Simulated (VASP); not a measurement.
**SrTiO3 in VASP: how settings move the PBE single point**

Aim: see what changed inputs do to the PBE single point of SrTiO3 built on the cubic perovskite prototype, under -2.0 % equal strain in all directions.

Code: VASP 6.6.1. PAW datasets, plane waves. Computed at 0 K without zero-point motion; spin polarisation is off.

### 1 The cell

The cell comes from an earlier relaxation with r2SCAN in another program.

The symmetry is Pm-3m (No. 221, cubic); conventional cell a = 3.829 Å, 11.23 Å³ an atom. Around Sr lie 12 O at 2.71 Å; around Ti lie 6 O at 1.91 Å; around O lie 2 Ti at 1.91 Å and 4 Sr at 2.71 Å.

Coordinates:

```xyz
5
Lattice="3.8287 0.0000 0.0000 0.0000 3.8287 0.0000 0.0000 0.0000 3.8287" Properties=species:S:1:pos:R:3 pbc="T T T"
Sr    0.0000    0.0000    0.0000
Ti    1.9144    1.9144    1.9144
O     1.9144    1.9144    0.0000
O     1.9144    0.0000    1.9144
O     0.0000    1.9144    1.9144
```

### 2 The reference run

Input file INCAR:

```
ENCUT = 520.000000
SIGMA = 0.020000
EDIFF = 1.00e-07
GGA = PE
PREC = Accurate
IBRION = -1
ISIF = 2
ISMEAR = -1
NBANDS = 28
NELM = 120
NSW = 0
LASPH = .TRUE.
LCHARG = .FALSE.
LWAVE = .FALSE.
LREAL = .FALSE.
```

Input file KPOINTS:

```
KPOINTS created by Atomic Simulation Environment
0
Gamma
6 6 6
0 0 0
```

Input file POSCAR:

```
Sr Ti O
 1.0000000000000000
     3.8287144715000001    0.0000000000000000    0.0000000000000000
     0.0000000000000000    3.8287144715000001    0.0000000000000000
     0.0000000000000000    0.0000000000000000    3.8287144715000001
 Sr  Ti  O
   1   1   3
Cartesian
  0.0000000000000000  0.0000000000000000  0.0000000000000000
  1.9143572357499998  1.9143572357499998  1.9143572357499998
  1.9143572357499998  1.9143572357499998  0.0000000000000000
  1.9143572357499998  0.0000000000000000  1.9143572357499998
  0.0000000000000000  1.9143572357499998  1.9143572357499998
```

A file KPOINTS_OPT adds named points for the levels; it doesn't enter the self-consistent loop.

Potentials: the recommended PBE PAW datasets, 40 valence electrons.

Launch:

```
mpirun -np 1 vasp_std
```

The closing lines of the self-consistent loop in OSZICAR:

```text
DAV:  15    -0.398350478814E+02    0.58082E-05   -0.12515E-05  1660   0.263E-02    0.161E-02
DAV:  16    -0.398350473991E+02    0.48228E-06   -0.13506E-05  1260   0.261E-02    0.339E-03
DAV:  17    -0.398350474067E+02   -0.76561E-08   -0.74546E-07  1328   0.607E-03
   1 F= -.39835047E+02 E0= -.39835047E+02  d E =-.154211E-10
```

Wall time 44 s (1 MPI rank of Intel Xeon Platinum 8488C, shared host); peak memory 0.19 GiB.

Values of the reference: energy (σ→0) -39.8350 eV, pressure 17.79 GPa, gap on the mesh 1.96 eV.

### 3 Try 1

INCAR: that of step 2 with these lines changed.

```diff
@@ -15 +15,7 @@
 LREAL = .FALSE.
+LDAU = .TRUE.
+LDAUTYPE = 2
+LDAUL = -1 2 -1
+LDAUU = 0 4.0 0
+LDAUJ = 0 0 0
+LMAXMIX = 4
```

KPOINTS is that of step 2.

POSCAR is that of step 2.

Launch:

```
mpirun -np 1 vasp_std
```

Standard output, without the iteration lines:

```text
POSCAR found type information on POSCAR SrTiO
 POSCAR found :  3 types and       5 ions
 LDA part: xc-table for (Slater+PW92), standard interpolation
 POSCAR, INCAR and KPOINTS ok, starting setup
 FFT: planning ... GRIDC
 FFT: planning ... GRID_SOFT
 FFT: planning ... GRID
 WAVECAR not read
 entering main loop
```

OSZICAR:

```text
N       E                     dE             d eps       ncg     rms          rms(c)
DAV:   1     0.453124232283E+03    0.45312E+03   -0.21646E+04  1120   0.161E+03
DAV:   2    -0.546281203948E+01   -0.45859E+03   -0.43898E+03  1320   0.453E+02
DAV:   3    -0.458623214046E+02   -0.40400E+02   -0.40146E+02  1500   0.134E+02
DAV:   4    -0.478940173327E+02   -0.20317E+01   -0.20266E+01  1676   0.248E+01
DAV:   5    -0.479496072656E+02   -0.55590E-01   -0.55554E-01  1520   0.367E+00    0.294E+01
DAV:   6    -0.366866392308E+02    0.11263E+02   -0.51622E+01  1596   0.681E+01    0.167E+01
DAV:   7    -0.369790425572E+02   -0.29240E+00   -0.53459E+00  1420   0.139E+01    0.114E+01
DAV:   8    -0.370597629809E+02   -0.80720E-01   -0.13561E+00  1356   0.979E+00    0.342E+00
DAV:   9    -0.370051102453E+02    0.54653E-01   -0.18739E-01  1408   0.399E+00    0.907E-01
DAV:  10    -0.370033850896E+02    0.17252E-02   -0.99630E-02  1488   0.243E+00    0.360E-01
DAV:  11    -0.370017592508E+02    0.16258E-02   -0.11222E-02  1260   0.708E-01    0.154E-01
DAV:  12    -0.370016993738E+02    0.59877E-04   -0.56724E-04  1428   0.235E-01    0.908E-02
DAV:  13    -0.370017078346E+02   -0.84608E-05   -0.23983E-04  1424   0.111E-01    0.142E-02
DAV:  14    -0.370017118845E+02   -0.40500E-05   -0.25782E-05  1640   0.411E-02    0.118E-02
DAV:  15    -0.370017127759E+02   -0.89138E-06   -0.46339E-06  1380   0.190E-02    0.291E-03
DAV:  16    -0.370017127210E+02    0.54908E-07   -0.94563E-07  1440   0.105E-02
   1 F= -.37001713E+02 E0= -.37001713E+02  d E =-.886768E-13
```

From OUTCAR:

```text
k-points           NKPTS =     20   k-points in BZ     NKDIM =     20   number of bands    NBANDS=     28

   NELECT =      40.0000    total number of electrons

   dimension x,y,z NGX =    28 NGY =   28 NGZ =   28
   dimension x,y,z NGXF=    56 NGYF=   56 NGZF=   56

  energy-cutoff  :      520.00
  volume of cell :       56.13
      direct lattice vectors                 reciprocal lattice vectors
     3.828714472  0.000000000  0.000000000     0.261184271  0.000000000  0.000000000
     0.000000000  3.828714472  0.000000000     0.000000000  0.261184271  0.000000000
     0.000000000  0.000000000  3.828714472     0.000000000  0.000000000  0.261184271

 k-points in reciprocal lattice and weights: KPOINTS created by Atomic Simulation Env
   0.00000000  0.00000000  0.00000000       0.005
   0.16666667  0.00000000  0.00000000       0.028
   0.33333333  0.00000000  0.00000000       0.028
   0.50000000  0.00000000  0.00000000       0.014
   0.16666667  0.16666667  0.00000000       0.056
   0.33333333  0.16666667  0.00000000       0.111
   0.50000000  0.16666667  0.00000000       0.056
   0.33333333  0.33333333  0.00000000       0.056
[... 12 more k-points ...]

 E-fermi :   5.3240

 k-point     1 :       0.0000    0.0000    0.0000
  band No.  band energies     occupation
      1     -52.3990      2.00000
      2     -28.6390      2.00000
      3     -28.6390      2.00000
      4     -28.6390      2.00000
      5     -27.8148      2.00000
      6     -12.9159      2.00000
      7     -11.8158      2.00000
      8     -11.8158      2.00000
      9      -9.8339      2.00000
     10      -9.8339      2.00000
     11      -9.8339      2.00000
     12       1.8238      2.00000
     13       1.8238      2.00000
     14       1.8238      2.00000
     15       3.5102      2.00000
     16       3.5102      2.00000
     17       3.5102      2.00000
     18       4.4171      2.00000
     19       4.4171      2.00000
     20       4.4171      2.00000
     21       7.3061      0.00000
     22       7.3061      0.00000
     23       7.3061      0.00000
     24       9.5280      0.00000
     25       9.5280      0.00000
     26      10.2488      0.00000
     27      10.2488      0.00000
     28      11.5067      0.00000

[... the tables of k-points 2 to 20 left out ...]

  Total        7.8478253      7.8478253      7.8478253     -0.0000000     -0.0000000      0.0000000
  in kB      224.0273125    224.0273125    224.0273125     -0.0000000     -0.0000000      0.0000000
  external PRESSURE =     224.0273125 kB  Pullay stress =       0.0000000 kB

 POSITION                                       TOTAL-FORCE (eV/Angst)
 -----------------------------------------------------------------------------------
      0.00000      0.00000      0.00000         0.000000      0.000000      0.000000
      1.91436      1.91436      1.91436         0.000000      0.000000      0.000000
      1.91436      1.91436      0.00000         0.000000      0.000000      0.000000
      1.91436      0.00000      1.91436         0.000000      0.000000      0.000000
      0.00000      1.91436      1.91436         0.000000      0.000000      0.000000
 -----------------------------------------------------------------------------------
    total drift:                                0.000000      0.000000      0.000000

  FREE ENERGIE OF THE ION-ELECTRON SYSTEM (eV)
  ---------------------------------------------------
  free  energy   TOTEN  =       -37.0017127210 eV

  energy  without entropy=      -37.0017127210  energy(sigma->0) =      -37.00171272
```

Run time: 35 s. Hardware: 1 MPI rank of Intel Xeon Platinum 8488C, shared host; peak memory 0.18 GiB.

Changed: LDAU = .TRUE., LDAUTYPE = 2, LDAUL = -1 2 -1, LDAUU = 0 4.0 0, LDAUJ = 0 0 0, LMAXMIX = 4. VASP runs to the end. Its total energy is on another scale than the reference's; the pressure goes from 17.8 to 22.4 GPa, the gap on the mesh goes from 1.96 to 2.51 eV.

### 4 Try 2

INCAR: that of step 2 with these lines changed.

```diff
@@ -15 +15,3 @@
 LREAL = .FALSE.
+ISYM = -1
+NELMDL = -8
```

Input file KPOINTS:

```
KPOINTS created by Atomic Simulation Environment
0
Gamma
4 4 4
0 0 0
```

POSCAR is that of step 2.

Launch:

```
mpirun -np 1 vasp_std
```

Printed to the terminal (iteration lines stand in OSZICAR):

```text
POSCAR found type information on POSCAR SrTiO
 POSCAR found :  3 types and       5 ions
 LDA part: xc-table for (Slater+PW92), standard interpolation
 POSCAR, INCAR and KPOINTS ok, starting setup
 FFT: planning ... GRIDC
 FFT: planning ... GRID_SOFT
 FFT: planning ... GRID
 WAVECAR not read
 entering main loop
```

OSZICAR:

```text
N       E                     dE             d eps       ncg     rms          rms(c)
DAV:   1     0.443161530626E+03    0.44316E+03   -0.21519E+04  3584   0.161E+03
DAV:   2    -0.294549504506E+01   -0.44611E+03   -0.42498E+03  4076   0.447E+02
DAV:   3    -0.476374856485E+02   -0.44692E+02   -0.44310E+02  4860   0.138E+02
DAV:   4    -0.498185004464E+02   -0.21810E+01   -0.21763E+01  5400   0.254E+01
DAV:   5    -0.498682379523E+02   -0.49738E-01   -0.49720E-01  4780   0.345E+00
DAV:   6    -0.498696864047E+02   -0.14485E-02   -0.14484E-02  5436   0.459E-01
DAV:   7    -0.498697006648E+02   -0.14260E-04   -0.14260E-04  4812   0.554E-02
DAV:   8    -0.498697011200E+02   -0.45522E-06   -0.45524E-06  5396   0.698E-03    0.291E+01
DAV:   9    -0.397826810886E+02    0.10087E+02   -0.51631E+01  4920   0.662E+01    0.163E+01
DAV:  10    -0.398403707781E+02   -0.57690E-01   -0.60485E+00  4484   0.190E+01    0.119E+01
DAV:  11    -0.399135889624E+02   -0.73218E-01   -0.13202E+00  4152   0.129E+01    0.321E+00
DAV:  12    -0.398228302063E+02    0.90759E-01   -0.32392E-01  4220   0.624E+00    0.110E+00
DAV:  13    -0.398209698157E+02    0.18604E-02   -0.83210E-02  4680   0.211E+00    0.653E-01
DAV:  14    -0.398167335497E+02    0.42363E-02   -0.17361E-02  5524   0.115E+00    0.157E-01
DAV:  15    -0.398166188456E+02    0.11470E-03   -0.14222E-03  4312   0.417E-01    0.990E-02
DAV:  16    -0.398166444779E+02   -0.25632E-04   -0.50458E-04  5068   0.164E-01    0.456E-02
DAV:  17    -0.398166371254E+02    0.73525E-05   -0.54068E-05  4628   0.733E-02    0.224E-02
DAV:  18    -0.398166352893E+02    0.18361E-05   -0.13243E-05  4928   0.279E-02    0.172E-02
DAV:  19    -0.398166350426E+02    0.24668E-06   -0.62637E-06  4600   0.276E-02    0.125E-03
DAV:  20    -0.398166351218E+02   -0.79195E-07   -0.38064E-07  4352   0.434E-03
   1 F= -.39816635E+02 E0= -.39816635E+02  d E =-.888574E-15
```

Parts of OUTCAR:

```text
k-points           NKPTS =     64   k-points in BZ     NKDIM =     64   number of bands    NBANDS=     28

   NELECT =      40.0000    total number of electrons

   dimension x,y,z NGX =    28 NGY =   28 NGZ =   28
   dimension x,y,z NGXF=    56 NGYF=   56 NGZF=   56

  energy-cutoff  :      520.00
  volume of cell :       56.13
      direct lattice vectors                 reciprocal lattice vectors
     3.828714472  0.000000000  0.000000000     0.261184271  0.000000000  0.000000000
     0.000000000  3.828714472  0.000000000     0.000000000  0.261184271  0.000000000
     0.000000000  0.000000000  3.828714472     0.000000000  0.000000000  0.261184271

 k-points in reciprocal lattice and weights: KPOINTS created by Atomic Simulation Env
   0.00000000  0.00000000  0.00000000       0.016
   0.25000000  0.00000000  0.00000000       0.016
   0.50000000  0.00000000  0.00000000       0.016
  -0.25000000  0.00000000  0.00000000       0.016
   0.00000000  0.25000000  0.00000000       0.016
   0.25000000  0.25000000  0.00000000       0.016
   0.50000000  0.25000000  0.00000000       0.016
  -0.25000000  0.25000000  0.00000000       0.016
[... 56 more k-points ...]

 E-fermi :   5.3097

 k-point     1 :       0.0000    0.0000    0.0000
  band No.  band energies     occupation
      1     -51.5754      2.00000
      2     -27.9493      2.00000
      3     -27.8627      2.00000
      4     -27.8627      2.00000
      5     -27.8627      2.00000
      6     -12.9770      2.00000
      7     -11.9495      2.00000
      8     -11.9495      2.00000
      9      -9.9627      2.00000
     10      -9.9627      2.00000
     11      -9.9627      2.00000
     12       1.8085      2.00000
     13       1.8085      2.00000
     14       1.8085      2.00000
     15       3.3964      2.00000
     16       3.3964      2.00000
     17       3.3964      2.00000
     18       4.3537      2.00000
     19       4.3537      2.00000
     20       4.3537      2.00000
     21       6.6116      0.00000
     22       6.6116      0.00000
     23       6.6116      0.00000
     24       9.3726      0.00000
     25       9.3726      0.00000
     26      10.1413      0.00000
     27      10.1413      0.00000
     28      11.4263      0.00000

[... the tables of k-points 2 to 64 left out ...]

  Total        6.2597924      6.2598045      6.2598181     -0.0000055      0.0000016     -0.0000011
  in kB      178.6946605    178.6950042    178.6953937     -0.0001583      0.0000446     -0.0000313
  external PRESSURE =     178.6950195 kB  Pullay stress =       0.0000000 kB

 POSITION                                       TOTAL-FORCE (eV/Angst)
 -----------------------------------------------------------------------------------
      0.00000      0.00000      0.00000         0.000000     -0.000000     -0.000000
      1.91436      1.91436      1.91436         0.000001      0.000001      0.000000
      1.91436      1.91436      0.00000        -0.000000     -0.000000     -0.000000
      1.91436      0.00000      1.91436        -0.000001     -0.000000     -0.000000
      0.00000      1.91436      1.91436         0.000000      0.000000      0.000000
 -----------------------------------------------------------------------------------
    total drift:                                0.000001      0.000001      0.000000

  FREE ENERGIE OF THE ION-ELECTRON SYSTEM (eV)
  ---------------------------------------------------
  free  energy   TOTEN  =       -39.8166351218 eV

  energy  without entropy=      -39.8166351218  energy(sigma->0) =      -39.81663512
```

Run time: 2.1 min. Hardware: 1 MPI rank of Intel Xeon Platinum 8488C, shared host; peak memory 0.23 GiB.

Changed: ISYM = -1, NELMDL = -8, mesh 4×4×4. The run ends normally. Against the reference the energy moves by +3.7 meV/atom.

[end of part 1 of 2]
